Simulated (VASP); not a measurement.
# C (an interface model) in VASP: notebook

The runs below take C (an interface model) through single point, with PBE.

Program: VASP 6.6.1. These are calculated values, not measurements. Logs are shortened: lines on timing, memory, paths and dates and some standing lists are left out, and cuts for length are marked.

## 1. The cell of the first run

The cell holds layers of an interface, 16 atoms: a = 2.526 Å, b = 2.526 Å, c = 16.497 Å, α = 90.00°, β = 90.00°, γ = 120.00°.

## 2. Single point, PBE

Input file INCAR:

```
SYSTEM = C
ALGO = Normal ; EDIFF = 1E-6
ENCUT = 520 ; GGA = PE
GGA_COMPAT = .FALSE. ; ISIF = 2
ISMEAR = 0 ; LASPH = .TRUE.
LCHARG = .FALSE. ; LREAL = .FALSE.
LWAVE = .FALSE. ; NBANDS = 46
NELM = 120 ; PREC = Accurate
SIGMA = 0.03
```

Input file KPOINTS:

```
k-points
0
G
  8 8 2
  0 0 0
```

Input file POSCAR:

```
C
1.0
    2.5255209497      0.0000000000      0.0000000000
   -1.2627605250      2.1871653648      0.0000000000
    0.0000000000      0.0000000000     16.4966323605
C
16
Direct
    0.0000000000      0.0000000000      0.0000000000
    0.0000000000      0.0000000000      0.0937499962
    0.3333330000      0.6666670000      0.1250000152
    0.3333330000      0.6666670000      0.2187500114
    0.6666670000      0.3333330000      0.2500000304
    0.6666670000      0.3333330000      0.3437500266
    0.0000000000      0.0000000000      0.3750000456
    0.0000000000      0.0000000000      0.4687500418
    0.3333330000      0.6666670000      0.5000000608
    0.3333330000      0.6666670000      0.5937500570
    0.6666670000      0.3333330000      0.6250000760
    0.6666670000      0.3333330000      0.7187500722
    0.0000000000      0.0000000000      0.7500000912
    0.0000000000      0.0000000000      0.8437500874
    0.3333330000      0.6666670000      0.8750001064
    0.3333330000      0.6666670000      0.9687501026
```

Potentials or basis: VASP PAW PBE potentials, release 64 (C).

Command:

```console
cat potpaw_PBE.64/C/POTCAR > POTCAR
mpirun -np 1 vasp_std > vasp.out
```

OUTCAR:

```text
SYSTEM = C
   EDIFF = 1E-6
   ENCUT = 520
   GGA = PE
   ISIF = 2
   ISMEAR = 0
   LASPH = .TRUE.
   LREAL = .FALSE.
   NELM = 120
   PREC = Accurate

 ion  position               nearest neighbor table
   1  0.000  0.000  0.000-  16 1.55   2 1.55  16 1.55  16 1.55
   2  0.000  0.000  0.094-   3 1.55   1 1.55   3 1.55   3 1.55
   3  0.333  0.667  0.125-   2 1.55   4 1.55   2 1.55   2 1.55
   4  0.333  0.667  0.219-   5 1.55   5 1.55   3 1.55   5 1.55
   5  0.667  0.333  0.250-   4 1.55   4 1.55   6 1.55   4 1.55
   6  0.667  0.333  0.344-   7 1.55   5 1.55   7 1.55   7 1.55
[... 8 lines left out ...]
  15  0.333  0.667  0.875-  14 1.55  16 1.55  14 1.55  14 1.55
  16  0.333  0.667  0.969-   1 1.55  15 1.55   1 1.55   1 1.55

  LATTYP: Found a hexagonal cell.
 ALAT       =     2.5255209497
 C/A-ratio  =     6.5319720917

  Lattice vectors:

 A1 = (   2.5255209497,   0.0000000000,   0.0000000000)
 A2 = (  -1.2627605250,   2.1871653648,   0.0000000000)
 A3 = (   0.0000000000,   0.0000000000,  16.4966323605)

Analysis of symmetry for initial positions (statically):
=====================================================================
 Subroutine PRICEL returns:
 Original cell was already a primitive cell.

 Routine SETGRP: Setting up the symmetry group for a
 hexagonal supercell.

 Subroutine GETGRP returns: Found 12 space group operations
 (whereof  6 operations were pure point group operations)
 out of a pool of 24 trial point group operations.

The static configuration has the point symmetry C_3v.
 The point group associated with its full space group is D_3d.

Analysis of symmetry for dynamics (positions and initial velocities):
=====================================================================
 Subroutine PRICEL returns:
 Original cell was already a primitive cell.

 Routine SETGRP: Setting up the symmetry group for a
 hexagonal supercell.

 Subroutine GETGRP returns: Found 12 space group operations
 (whereof  6 operations were pure point group operations)
 out of a pool of 24 trial point group operations.

The dynamic configuration has the point symmetry C_3v.
 The point group associated with its full space group is D_3d.

 Subroutine INISYM returns: Found 12 space group operations
 (whereof  6 operations are pure point group operations),
 and found     1 'primitive' translations

----------------------------------------------------------------------------------------

                                     Primitive cell

  volume of cell :      91.1230

  direct lattice vectors                    reciprocal lattice vectors
     2.525520950  0.000000000  0.000000000     0.395957911  0.228606409  0.000000000
    -1.262760525  2.187165365  0.000000000     0.000000000  0.457212800  0.000000000
     0.000000000  0.000000000 16.496632361     0.000000000  0.000000000  0.060618433

  length of vectors
     2.525520950  2.525521031 16.496632361     0.457212814  0.457212800  0.060618433

  position of ions in fractional coordinates (direct lattice)
     0.000000000  0.000000000  0.000000000
     0.000000000  0.000000000  0.093749996
     0.333333000  0.666667000  0.125000015
     0.333333000  0.666667000  0.218750011
     0.666667000  0.333333000  0.250000030
     0.666667000  0.333333000  0.343750027
[... 8 lines left out ...]
     0.333333000  0.666667000  0.875000106
     0.333333000  0.666667000  0.968750103

  ion indices of the primitive-cell ions
   primitive index   ion index
                 1           1
                 2           2
                 3           3
                 4           4
                 5           5
                 6           6
[... 8 lines left out ...]
                15          15
                16          16

----------------------------------------------------------------------------------------

 KPOINTS: k-points

Automatic generation of k-mesh.
 Grid dimensions read from file:
 generate k-points for:    8    8    2

 Generating k-lattice:

  Cartesian coordinates                     Fractional coordinates (reciprocal lattice)
     0.049494739  0.028575801  0.000000000     0.125000000  0.000000000  0.000000000
     0.000000000  0.057151600  0.000000000     0.000000000  0.125000000  0.000000000
     0.000000000  0.000000000  0.030309216     0.000000000  0.000000000  0.500000000

  Length of vectors
     0.057151602  0.057151600  0.030309216

  Shift w.r.t. Gamma in fractional coordinates (k-lattice)
     0.000000000  0.000000000  0.000000000

 Subroutine IBZKPT returns following result:
 ===========================================

 Found     20 irreducible k-points:

 Following reciprocal coordinates:
            Coordinates               Weight
  0.000000  0.000000  0.000000      1.000000
  0.125000  0.000000  0.000000      6.000000
  0.250000  0.000000  0.000000      6.000000
  0.375000  0.000000  0.000000      6.000000
  0.500000  0.000000  0.000000      3.000000
  0.125000  0.125000  0.000000      6.000000
[... 12 lines left out ...]
  0.250000  0.250000  0.500000      6.000000
  0.375000  0.250000  0.500000      6.000000
   k-points           NKPTS =     20   k-points in BZ     NKDIM =     20   number of bands    NBANDS=     46
   number of dos      NEDOS =    301   number of ions     NIONS =     16
   total plane-waves  NPLWV =  50400
   dimension x,y,z NGX =    20 NGY =   20 NGZ =  126
   dimension x,y,z NGXF=    40 NGYF=   40 NGZF=  252
   ions per type =              16
   NGX,Y,Z   is equivalent  to a cutoff of  13.17, 13.17, 12.70 a.u.
   NGXF,Y,Z  is equivalent  to a cutoff of  26.33, 26.33, 25.40 a.u.
 SYSTEM =  C
   PREC   = accura    normal or accurate (medium, high low for compatibility)
   ISTART =      0    job   : 0-new  1-cont  2-samecut
   ICHARG =      2    charge: 1-file 2-atom 10-const
   ISPIN  =      1    spin polarized calculation?
   LNONCOLLINEAR =      F non collinear calculations
   LSORBIT =      F    spin-orbit coupling
   LASPH  =      T    aspherical Exc in radial PAW
   ENCUT  =  520.0 eV  38.22 Ry    6.18 a.u.   4.70  4.70 30.67*2*pi/ulx,y,z
   NELM   =    120;   NELMIN=  2; NELMDL= -5     # of ELM steps
   EDIFF  = 0.1E-05   stopping-criterion for ELM
   LREAL  =      F    real-space projection
   EDIFFG = 0.1E-04   stopping-criterion for IOM
   NSW    =      0    number of steps for IOM
   IBRION =     -1    ionic relax: 0-MD 1-quasi-New 2-CG
   NFREE  =      0    steps in history (QN), initial steepest desc. (CG)
   ISIF   =      2    stress and relaxation
   ISYM   =      2    0-nonsym 1-usesym 2-fastsym
   POTIM  = 0.5000    time-step for ionic-motion
   TEBEG  =    0.0;   TEEND  =   0.0 temperature during run
   PSTRESS=    0.0 pullay stress
   NELECT =      64.0000    total number of electrons
   NUPDOWN=      -1.0000    fix difference up-down
   EMIN   =  10.00;   EMAX   =-10.00  energy-range for DOS
   EFERMI =   0.00;   METHOD = LEGACY
   ISMEAR =     0;   SIGMA  =   0.03  broadening in eV -4-tet -1-fermi 0-gaus
   EFERMI_NEDOS =   21; number of points for ismear=-14 and -15
   IALGO  =     38    algorithm
   IMIX   =      4    mixing-type and parameters
     AMIX     =   0.40;   BMIX     =  1.00
     AMIX_MAG =   1.60;   BMIX_MAG =  1.00
  volume/ion in A,a.u.               =       5.70        38.43
  Fermi-wavevector in a.u.,A,eV,Ry     =   1.455210  2.749947 28.812170  2.117635
  Thomas-Fermi vector in A             =   2.572271
   LORBIT       =      0    0 simple, 1 ext, 2 COOP (PROOUT), +10 PAW based schemes
   GGA     = PE    functional components
   LHFCALC =     F    Hartree Fock is set to
   AEXX    =    0.0000 exact exchange contribution
   IVDW    =     0    specifies the selected vdW correction
   LEPSILON=     F    determine dielectric tensor
   LRPA    =     F    only Hartree local field effects (RPA)
 non-spin polarized calculation
 Gauss-broadening in eV      SIGMA  =   0.03
  energy-cutoff  :      520.00
  volume of cell :       91.12
 maximum number of plane-waves:      2486
 NGX is ok and might be reduce to    20
   NGX =  9   NGY =  9   NGZ = 61

 number of electron      64.0000000 magnetization

 Free energy of the ion-electron system (eV)
  ---------------------------------------------------
  ext. energy  EPLUGINS =         0.00000000
  ---------------------------------------------------
  free energy    TOTEN  =      -145.37762804 eV

  energy without entropy =     -145.37762804  energy(sigma->0) =     -145.37762804

 E-fermi :   9.9711     XC(G=0): -13.2286

 val. band max:        9.7499482379   @ k =   0.0000   0.0000   0.0000
 cond. band min:      14.0156886088   @ k =   0.3750   0.0000   0.5000
 fundamental gap:      4.2657403709
 Fermi energy:         9.9711195612

 k-point     1 :       0.0000    0.0000    0.0000
  band No.  band energies     occupation
      1     -11.7597      2.00000
      2     -11.3382      2.00000
      3     -11.3127      2.00000
      4     -10.0452      2.00000
      5     -10.0441      2.00000
      6      -7.9857      2.00000
[... 36 lines left out ...]
     43      17.3475      0.00000
     44      17.3629      0.00000

 k-point     2 :       0.1250    0.0000    0.0000
  band No.  band energies     occupation
      1     -11.3769      2.00000
      2     -10.9571      2.00000
      3     -10.9310      2.00000
      4      -9.6694      2.00000
      5      -9.6680      2.00000
      6      -7.6227      2.00000
[... 36 lines left out ...]
     43      17.6493      0.00000
     44      17.7092      0.00000

 k-point     3 :       0.2500    0.0000    0.0000
  band No.  band energies     occupation
      1     -10.2392      2.00000
      2      -9.8252      2.00000
      3      -9.7967      2.00000
      4      -8.5588      2.00000
      5      -8.5491      2.00000
      6      -6.5580      2.00000
[... 788 lines left out ...]
     43      20.0132      0.00000
     44      20.2319      0.00000

 k-point    20 :       0.3750    0.2500    0.5000
  band No.  band energies     occupation
      1      -5.3655      2.00000
      2      -5.0050      2.00000
      3      -4.9445      2.00000
      4      -4.8983      2.00000
      5      -4.3713      2.00000
      6      -4.2560      2.00000
[... 36 lines left out ...]
     43      20.1619      0.00000
     44      20.4297      0.00000
 [bands above 44 left out]

------------------------ aborting loop because EDIFF is reached ----------------------------------------

  FORCE on cell =-STRESS in cart. coord.  units (eV):
  Direction    XX          YY          ZZ          XY          YZ          ZX
  --------------------------------------------------------------------------------------
  -------------------------------------------------------------------------------------
  Total       -0.6171913     -0.6171914      2.8276411      0.0000000      0.0000000      0.0000000
  in kB      -10.8518185    -10.8518191     49.7172364      0.0000002      0.0000000      0.0000000
  external PRESSURE =       9.3378663 kB  Pullay stress =       0.0000000 kB

 VOLUME and BASIS-vectors are now :
 -----------------------------------------------------------------------------
  energy-cutoff  :      520.00
  volume of cell :       91.12
      direct lattice vectors                 reciprocal lattice vectors
     2.525520950  0.000000000  0.000000000     0.395957911  0.228606409  0.000000000
    -1.262760525  2.187165365  0.000000000     0.000000000  0.457212800  0.000000000
     0.000000000  0.000000000 16.496632361     0.000000000  0.000000000  0.060618433

 POSITION                                       TOTAL-FORCE (eV/Angst)
 -----------------------------------------------------------------------------------
      0.00000      0.00000      0.00000         0.000000      0.000000     -0.004457
      0.00000      0.00000      1.54656         0.000000     -0.000000      0.298025
     -0.00000      1.45811      2.06208        -0.000000      0.000000      0.324906
     -0.00000      1.45811      3.60864         0.000000     -0.000000     -0.016336
      1.26276      0.72905      4.12416         0.000000      0.000000      0.005332
      1.26276      0.72905      5.67072        -0.000000     -0.000000     -0.001682
[... 8 lines left out ...]
     -0.00000      1.45811     14.43456        -0.000000      0.000000     -0.298025
     -0.00000      1.45811     15.98111         0.000000     -0.000000      0.004457
 -----------------------------------------------------------------------------------
    total drift:                                0.000630     -0.000363      0.000698

  FREE ENERGIE OF THE ION-ELECTRON SYSTEM (eV)
  ---------------------------------------------------
  free  energy   TOTEN  =      -145.3776280361 eV

  energy  without entropy=     -145.3776280361  energy(sigma->0) =     -145.37762804
```

It took 94 s on 1 thread of Intel Xeon 8481C, shared host; peak memory 0.22 GiB.

Results:

| Item | Value |
| --- | --- |
| Free energy | -145.3776 eV |
| Pressure | 0.9 GPa |
| Largest force | 0.325 eV/Å |
| Band gap on the k mesh | 4.27 eV (least direct gap 5.29 eV) |

Forces on the atoms (eV/Å):
```
C    0.000  0.000 -0.004
C    0.000  0.000  0.298
C    0.000  0.000  0.325
C    0.000  0.000 -0.016
C    0.000  0.000  0.005
C    0.000  0.000 -0.002
C    0.000  0.000  0.000
C    0.000  0.000  0.000
C    0.000  0.000  0.000
C    0.000  0.000  0.000
C    0.000  0.000  0.002
C    0.000  0.000 -0.005
C    0.000  0.000  0.016
C    0.000  0.000 -0.325
C    0.000  0.000 -0.298
C    0.000  0.000  0.004
```

(Continued in part 2 of 2.)
